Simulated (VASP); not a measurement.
# Sn5Ge3Te8 (R-3m) in VASP: further runs, part 2 of 2

VASP 6.6.1.

**3. Relaxation of cell and atoms, PBE**

This run uses another cell than the first one, of 30.71 Å³/atom, 1.035 times its volume.

The input, INCAR:

```
SYSTEM = Sn5Ge3Te8
PREC = Accurate
ENCUT = 600
EDIFF = 1E-7
ISMEAR = 0
SIGMA = 0.03
LREAL = .False.
LASPH = .True.
NELM = 80
ALGO = Normal
ISIF = 3
LWAVE = .False.
LCHARG = .False.
GGA = PE
IBRION = 2
NSW = 90
EDIFFG = -0.005
KPAR = 4
```

The input, KPOINTS:

```
Automatic mesh
0
Gamma
  6 6 5
  0 0 0
```

The input, POSCAR:

```
Sn5Ge3Te8                               
1.0
   -6.2621104934      6.2621104934     -0.0000000000
   -6.2621104934     -0.0000000000      6.2621104934
    0.0023696839      6.2644801773      6.2644801773
  Ge              Sn              Te            
     3     5     8
Direct
     0.0000000000000000    0.0000000000000000    0.0000000000000000
     0.5000000000000000    0.0000000000000000    0.0000000000000000
     0.0000000000000000    0.5000000000000000    0.0000000000000000
     0.0000000000000000    0.0000000000000000    0.5000000000000000
     0.5000000000000000    0.5000000000000000    0.0000000000000000
     0.5000000000000000    0.0000000000000000    0.5000000000000000
     0.0000000000000000    0.5000000000000000    0.5000000000000000
     0.5000000000000000    0.5000000000000000    0.5000000000000000
     0.7500019825364065    0.7500019825364065    0.7619438079980582
     0.2380522269291290    0.7500019825364065    0.7619438079980582
     0.7500019825364065    0.2380522269291290    0.7619438079980582
     0.7559750982855806    0.7559750982855806    0.2320747051432576
     0.2440249017144192    0.2440249017144192    0.7679252948567423
     0.2499980174635936    0.7619477730708709    0.2380561920019418
     0.7619477730708709    0.2499980174635936    0.2380561920019418
     0.2499980174635936    0.2499980174635936    0.2380561920019418
```

Potentials or basis: VASP PAW PBE potentials, release 64 (Ge_d, Sn_d, Te).

Run with:

```
$ cat potpaw_PBE.64/Ge_d/POTCAR potpaw_PBE.64/Sn_d/POTCAR potpaw_PBE.64/Te/POTCAR > POTCAR
$ mpirun -np 4 vasp_std > vasp.out
```

OUTCAR:

```text
SYSTEM = Sn5Ge3Te8
   PREC = Accurate
   ENCUT = 600
   EDIFF = 1E-7
   ISMEAR = 0
   LREAL = .False.
   LASPH = .True.
   NELM = 80
   ISIF = 3
   GGA = PE
   IBRION = 2
   NSW = 90
   EDIFFG = -0.005

 ion  position               nearest neighbor table
   1  0.000  0.000  0.000-  10 3.06  11 3.06  14 3.06  15 3.06  12 3.06  13 3.06
   2  0.500  0.000  0.000-  11 3.06  14 3.06   9 3.06  16 3.06  12 3.06  13 3.06
   3  0.000  0.500  0.000-  10 3.06  15 3.06   9 3.06  16 3.06  12 3.06  13 3.06
   4  0.000  0.000  0.500-  10 3.13  11 3.13  14 3.13  15 3.13   9 3.13  16 3.13
   5  0.500  0.500  0.000-   9 3.13  16 3.13  11 3.13  14 3.13  15 3.13  10 3.13
   6  0.500  0.000  0.500-   9 3.21  16 3.21  15 3.21  10 3.21  12 3.21  13 3.21
[... 8 lines left out ...]
  15  0.762  0.250  0.238-   3 3.06   1 3.06   5 3.13   4 3.13   8 3.21   6 3.21
  16  0.250  0.250  0.238-   2 3.06   3 3.06   5 3.13   4 3.13   6 3.21   7 3.21

  LATTYP: Found a trigonal (rhomboedric) cell.
 ALAT       =     8.8593131449
 COS(alpha) =     0.5003782372

  Lattice vectors:

 A1 = (   6.2644801773,   0.0023696839,   6.2644801773)
 A2 = (   6.2644801773,   6.2644801773,   0.0023696839)
 A3 = (   0.0023696839,   6.2644801773,   6.2644801773)

[... 240 lines left out ...]
      4     -18.9266      2.00000
      5     -18.9261      2.00000
      6     -18.9261      2.00000
[... 2269 lines left out ...]
     91       8.9022      0.00000
     92       8.9271      0.00000

 [... further k-points ...]

 [bands above 92 left out]

------------------------ aborting loop because EDIFF is reached ----------------------------------------

  FORCE on cell =-STRESS in cart. coord.  units (eV):
  Direction    XX          YY          ZZ          XY          YZ          ZX
  --------------------------------------------------------------------------------------
  -------------------------------------------------------------------------------------
  Total       -0.0277779     -0.0277779     -0.0277779      0.0673318      0.0673318      0.0673318
  in kB       -0.0905674     -0.0905674     -0.0905674      0.2195291      0.2195291      0.2195291
  external PRESSURE =      -0.0905674 kB  Pullay stress =       0.0000000 kB

 VOLUME and BASIS-vectors are now :
 -----------------------------------------------------------------------------
  energy-cutoff  :      600.00
  volume of cell :      491.40
      direct lattice vectors                 reciprocal lattice vectors
    -6.262110493  6.262110493  0.000000000    -0.079830187  0.079860384 -0.079830187
    -6.262110493  0.000000000  6.262110493    -0.079830187 -0.079830187  0.079860384
     0.002369684  6.264480177  6.264480177     0.079799989  0.079799989  0.079799989

 POSITION                                       TOTAL-FORCE (eV/Angst)
 -----------------------------------------------------------------------------------
      0.00000      0.00000      0.00000        -0.000000      0.000000     -0.000000
     -3.13106      3.13106      0.00000        -0.000000      0.000000     -0.000000
     -3.13106      0.00000      3.13106        -0.000000      0.000000     -0.000000
      0.00118      3.13224      3.13224        -0.000000      0.000000     -0.000000
     -6.26211      3.13106      3.13106        -0.000000      0.000000     -0.000000
     -3.12987      6.26330      3.13224        -0.000000      0.000000     -0.000000
[... 8 lines left out ...]
     -6.33635      6.26270      3.05681        -0.001682     -0.000074     -0.001682
     -3.13047      3.05681      3.05681        -0.000074     -0.001682     -0.001682
 -----------------------------------------------------------------------------------
    total drift:                               -0.000000      0.000000      0.000000

  FREE ENERGIE OF THE ION-ELECTRON SYSTEM (eV)
  ---------------------------------------------------
  free  energy   TOTEN  =       -61.0755917346 eV

  energy  without entropy=      -61.0753416613  energy(sigma->0) =      -61.07546670

 reached required accuracy - stopping structural energy minimisation
```

OSZICAR:

```text
N       E                     dE             d eps       ncg     rms          rms(c)
DAV:   1     0.203645420711E+04    0.20365E+04   -0.73409E+04 13304   0.270E+03
DAV:   2     0.424903176845E+03   -0.16116E+04   -0.15449E+04 10560   0.897E+02
DAV:   3    -0.994950269908E+01   -0.43485E+03   -0.41361E+03 11528   0.266E+02
DAV:   4    -0.591899375366E+02   -0.49240E+02   -0.47618E+02 12704   0.917E+01
DAV:   5    -0.613524569421E+02   -0.21625E+01   -0.21450E+01 12416   0.201E+01    0.113E+01
DAV:   6    -0.610514053626E+02    0.30105E+00   -0.14284E+00 15160   0.466E+00    0.786E+00
DAV:   7    -0.610842219061E+02   -0.32817E-01   -0.61157E-01 12704   0.215E+00    0.166E+00
DAV:   8    -0.610735530501E+02    0.10669E-01   -0.79664E-02 12368   0.118E+00    0.787E-01
DAV:   9    -0.610753933860E+02   -0.18403E-02   -0.70444E-03 14400   0.260E-01    0.181E-01
DAV:  10    -0.610755068080E+02   -0.11342E-03   -0.99140E-04 13864   0.107E-01    0.528E-02
DAV:  11    -0.610755919781E+02   -0.85170E-04   -0.17144E-04 11928   0.456E-02    0.442E-02
DAV:  12    -0.610755936232E+02   -0.16451E-05   -0.16881E-05 12144   0.160E-02    0.121E-02
DAV:  13    -0.610755915198E+02    0.21034E-05   -0.56362E-06 12840   0.933E-03    0.497E-03
DAV:  14    -0.610755918159E+02   -0.29615E-06   -0.60217E-07  9456   0.247E-03    0.135E-03
DAV:  15    -0.610755917346E+02    0.81254E-07   -0.16017E-07  7600   0.204E-03
   1 F= -.61075592E+02 E0= -.61075467E+02  d E =-.610756E+02
```

It took 22 min on 4 MPI ranks of Intel Xeon Platinum 8488C (Sapphire Rapids), shared host; peak memory 2.4 GiB.

What came out:

- Free energy: -61.0756 eV
- Pressure after relaxing: 0.0 GPa
- Band gap on the k mesh: 0.02 eV, direct

Forces in eV/Å, atoms in the order of the input:
```
Ge   0.000  0.000  0.000
Ge   0.000  0.000  0.000
Ge   0.000  0.000  0.000
Sn   0.000  0.000  0.000
Sn   0.000  0.000  0.000
Sn   0.000  0.000  0.000
Sn   0.000  0.000  0.000
Sn   0.000  0.000  0.000
Te   0.000  0.002  0.002
Te   0.002  0.000  0.002
Te   0.002  0.002  0.000
Te   0.001  0.001  0.001
Te  -0.001 -0.001 -0.001
Te  -0.002 -0.002  0.000
Te  -0.002  0.000 -0.002
Te   0.000 -0.002 -0.002
```

Final structure:
```yaml
crystal:
  lattice:
    - [-6.26211, 6.26211, 0.00000]
    - [-6.26211, 0.00000, 6.26211]
    - [0.00237, 6.26448, 6.26448]
  atoms:
    - { symbol: Ge, position: [0.00000, 0.00000, 0.00000] }
    - { symbol: Ge, position: [0.50000, 0.00000, 0.00000] }
    - { symbol: Ge, position: [0.00000, 0.50000, 0.00000] }
    - { symbol: Sn, position: [0.00000, 0.00000, 0.50000] }
    - { symbol: Sn, position: [0.50000, 0.50000, 0.00000] }
    - { symbol: Sn, position: [0.50000, 0.00000, 0.50000] }
    - { symbol: Sn, position: [0.00000, 0.50000, 0.50000] }
    - { symbol: Sn, position: [0.50000, 0.50000, 0.50000] }
    - { symbol: Te, position: [0.75000, 0.75000, 0.76194] }
    - { symbol: Te, position: [0.23805, 0.75000, 0.76194] }
    - { symbol: Te, position: [0.75000, 0.23805, 0.76194] }
    - { symbol: Te, position: [0.75598, 0.75598, 0.23207] }
    - { symbol: Te, position: [0.24402, 0.24402, 0.76793] }
    - { symbol: Te, position: [0.25000, 0.76195, 0.23806] }
    - { symbol: Te, position: [0.76195, 0.25000, 0.23806] }
    - { symbol: Te, position: [0.25000, 0.25000, 0.23806] }
```

Caveat: the relaxation stopped at its first step, so nothing moved; spin-orbit coupling is left out, which moves the levels of the heavy elements; an odd mesh through Γ misses points on the zone boundary, where band edges often lie.
